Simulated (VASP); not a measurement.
Level of theory: r2SCAN meta-GGA, VASP's PBE PAW potentials (set 64) (plane waves; VASP).

Input for VASP

**KPOINTS**
```
Automatic mesh
0
Gamma
12 12 10
0 0 0
```

INCAR:
```
SYSTEM  =  MoP
PREC  =  Accurate; ENCUT  =  400; LREAL  =  .FALSE.
LASPH  =  .TRUE.
EDIFF  =  1E-6; NELM  =  100; ALGO  =  Normal
LMAXMIX  =  4; LMIXTAU  =  .TRUE.
ISMEAR  =  1; SIGMA  =  0.1
METAGGA  =  R2SCAN
IBRION  =  2; NSW  =  60; ISIF  =  3
EDIFFG  =  -0.01
LWAVE  =  .FALSE.; LCHARG  =  .FALSE.
```

File POSCAR:
```
MoP
1.0
  3.2347600000   0.0000000000   0.0000000000
 -1.6173800000   2.8013840000   0.0000000000
  0.0000000000   0.0000000000   3.1822800000
Mo P
1 1
Direct
  0.0000000000   0.0000000000   0.0000000000
  0.3333330000   0.6666670000   0.5000000000
```

POTCAR, in this order: Mo_sv P (PBE.64 set). Program: vasp_std.

The run wrote:

### OUTCAR
```
 ion  position               nearest neighbor table
   1  0.000  0.000  0.000-   2 2.45   2 2.45   2 2.45   2 2.45   2 2.45   2 2.45
   2  0.333  0.667  0.500-   1 2.45   1 2.45   1 2.45   1 2.45   1 2.45   1 2.45
  LATTYP: Found a hexagonal cell.
 ALAT       =     3.2347600000
 C/A-ratio  =     0.9837762307
 Subroutine PRICEL returns:
 Original cell was already a primitive cell.
 Subroutine GETGRP returns: Found 12 space group operations
The static configuration has the point symmetry D_3h.
The dynamic configuration has the point symmetry D_3h.
 Subroutine INISYM returns: Found 12 space group operations
 Subroutine IBZKPT returns following result:
 Found    114 irreducible k-points:

 Following reciprocal coordinates:
            Coordinates               Weight
  0.000000  0.000000  0.000000      1.000000
  0.083333  0.000000  0.000000      6.000000
  0.166667  0.000000  0.000000      6.000000
  0.250000  0.000000  0.000000      6.000000
  0.333333  0.000000  0.000000      6.000000
  0.416667  0.000000  0.000000      6.000000
  0.500000  0.000000  0.000000      3.000000
  0.083333  0.083333  0.000000      6.000000
...
```

OSZICAR:
```
       N       E                     dE             d eps       ncg     rms          rms(c)
DAV:   1     0.794722244827E+02    0.79472E+02   -0.90359E+03  2985   0.117E+03
DAV:   2    -0.411099111660E+02   -0.12058E+03   -0.11794E+03  3474   0.333E+02
DAV:   3    -0.438290796954E+02   -0.27192E+01   -0.26797E+01  3772   0.466E+01
DAV:   4    -0.438487529973E+02   -0.19673E-01   -0.19645E-01  3244   0.410E+00
DAV:   5    -0.438489263099E+02   -0.17331E-03   -0.17331E-03  3679   0.367E-01    0.247E+01
DAV:   6    -0.363620058697E+02    0.74869E+01   -0.70756E+00  3274   0.296E+01    0.465E+00
DAV:   7    -0.363524893459E+02    0.95165E-02   -0.55553E-01  3149   0.789E+00    0.368E+00
DAV:   8    -0.363267545020E+02    0.25735E-01   -0.30221E-01  3014   0.549E+00    0.759E-01
DAV:   9    -0.364564889480E+02   -0.12973E+00   -0.98546E-02  2994   0.331E+00    0.220E-01
DAV:  10    -0.364576603881E+02   -0.11714E-02   -0.42179E-03  3454   0.657E-01    0.136E-01
DAV:  11    -0.364567364363E+02    0.92395E-03   -0.35214E-03  3089   0.610E-01    0.741E-02
DAV:  12    -0.364581776053E+02   -0.14412E-02   -0.13976E-03  3014   0.364E-01    0.398E-02
DAV:  13    -0.364583809977E+02   -0.20339E-03   -0.19566E-04  3089   0.150E-01    0.227E-02
DAV:  14    -0.364583593849E+02    0.21613E-04   -0.15339E-05  3614   0.397E-02    0.546E-03
DAV:  15    -0.364583800771E+02   -0.20692E-04   -0.85430E-06  3029   0.277E-02    0.231E-03
DAV:  16    -0.364583761363E+02    0.39408E-05   -0.11007E-06  1661   0.113E-02    0.206E-03
DAV:  17    -0.364583773925E+02   -0.12561E-05   -0.95366E-08  1522   0.349E-03    0.128E-03
DAV:  18    -0.364583762349E+02    0.11576E-05   -0.11225E-07  1512   0.342E-03    0.414E-04
DAV:  19    -0.364583768618E+02   -0.62684E-06   -0.11743E-08  1512   0.108E-03
   1 F= -.36458377E+02 E0= -.36458350E+02  d E =-.364584E+02
       N       E                     dE             d eps       ncg     rms          rms(c)
DAV:   1    -0.364606797904E+02   -0.23036E-02   -0.63404E-02  3189   0.322E+00    0.569E-01
DAV:   2    -0.364583541887E+02    0.23256E-02   -0.10021E-02  3154   0.106E+00    0.980E-02
DAV:   3    -0.364582953282E+02    0.58860E-04   -0.23871E-04  3144   0.154E-01    0.491E-02
DAV:   4    -0.364582591301E+02    0.36198E-04   -0.16368E-04  3189   0.112E-01    0.251E-02
DAV:   5    -0.364582429968E+02    0.16133E-04   -0.68709E-05  3099   0.904E-02    0.201E-02
DAV:   6    -0.364582385387E+02    0.44581E-05   -0.97798E-05  2994   0.106E-01    0.821E-03
DAV:   7    -0.364582784970E+02   -0.39958E-04   -0.33508E-05  2984   0.643E-02    0.170E-03
DAV:   8    -0.364582810544E+02   -0.25574E-05   -0.10369E-06  1607   0.110E-02    0.122E-03
DAV:   9    -0.364582809370E+02    0.11737E-06   -0.12768E-07  1517   0.396E-03
   2 F= -.36458281E+02 E0= -.36458257E+02  d E =0.959247E-04
       N       E                     dE             d eps       ncg     rms          rms(c)
DAV:   1    -0.364595014153E+02   -0.12204E-02   -0.28753E-02  3189   0.217E+00    0.379E-01
DAV:   2    -0.364584491818E+02    0.10522E-02   -0.46268E-03  3154   0.714E-01    0.659E-02
DAV:   3    -0.364584232701E+02    0.25912E-04   -0.11133E-04  3109   0.104E-01    0.327E-02
DAV:   4    -0.364583999925E+02    0.23278E-04   -0.74325E-05  3194   0.753E-02    0.165E-02
DAV:   5    -0.364583959640E+02    0.40284E-05   -0.29030E-05  3089   0.587E-02    0.133E-02
DAV:   6    -0.364583831134E+02    0.12851E-04   -0.43012E-05  3004   0.700E-02    0.552E-03
DAV:   7    -0.364584051160E+02   -0.22003E-04   -0.15711E-05  2969   0.440E-02    0.109E-03
DAV:   8    -0.364584053598E+02   -0.24378E-06   -0.46558E-07  1527   0.731E-03
   3 F= -.36458405E+02 E0= -.36458379E+02  d E =-.284980E-04
```

**OUTCAR**
```
------------------------ aborting loop because EDIFF is reached ----------------------------------------
  FORCE on cell =-STRESS in cart. coord.  units (eV):
  Direction    XX          YY          ZZ          XY          YZ          ZX
  --------------------------------------------------------------------------------------
  Total       -0.0000253     -0.0000253     -0.0006077      0.0000000      0.0000000      0.0000000
  in kB       -0.0014076     -0.0014076     -0.0337987      0.0000000      0.0000000      0.0000000
  external PRESSURE =      -0.0122047 kB  Pullay stress =       0.0000000 kB
  volume of cell :       28.80
      direct lattice vectors                 reciprocal lattice vectors
     3.233742571  0.000000000  0.000000000     0.309239211  0.178539363  0.000000000
    -1.616871285  2.800502881  0.000000000     0.000000000  0.357078726  0.000000000
    -0.000000000  0.000000000  3.180696585     0.000000000 -0.000000000  0.314396540
 POSITION                                       TOTAL-FORCE (eV/Angst)
 -----------------------------------------------------------------------------------
     -0.00000      0.00000      0.00000         0.000000     -0.000000      0.000000
     -0.00000      1.86700      1.59035        -0.000000      0.000000     -0.000000
 -----------------------------------------------------------------------------------
    total drift:                                0.000190     -0.000115     -0.000000
  FREE ENERGIE OF THE ION-ELECTRON SYSTEM (eV)
  ---------------------------------------------------
  free  energy   TOTEN  =       -36.4584053598 eV

  energy  without entropy=      -36.4583271539  energy(sigma->0) =      -36.45837929

 reached required accuracy - stopping structural energy minimisation
```
(Selected blocks of OUTCAR.)

### CONTCAR
```
MoP
   1.00000000000000
     3.2337425709627228    0.0000000000000000    0.0000000000000000
    -1.6168712854813614    2.8005028809234100    0.0000000000000000
    -0.0000000000000000    0.0000000000000000    3.1806965845673356
  Mo              P
     1     1
Direct
     0.0000000000000000    0.0000000000000000    0.0000000000000000
     0.3333330000000032    0.6666669999999968    0.5000000000000000
```

The structure comes from a computed database's MoP entry (P-6m2); how it stands against other phases isn't given here. This run relaxes it. Symmetry was kept, so distortions that lower it aren't found. The electron count is odd and the run is not spin-polarised, which forces a metal.
